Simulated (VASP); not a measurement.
A periodic (001) film of GaN (zinc blende) under biaxial in-plane strain, normal axis and ions relaxed with PBEsol. Gaps from mBJ with SOC in VASP (PAW), over mesh and path in the film cell's folded zone.

| strain (%) | gap (eV) |
|---|---|
| -1 | 2.935 |
| +0 | 2.909 |
| +1 | 2.796 |

**Question.** Take the slope on the side of tension and predict the gap at +2 %.

**Answer.** The slope is -0.113 eV per cent, which gives 2.909 + (-0.113)(+2) = 2.68 eV. The run gave 2.69 eV, +0.01 eV from the line.

The compound is GaN in the zinc blende structure, a metastable form; wurtzite is the usual one.
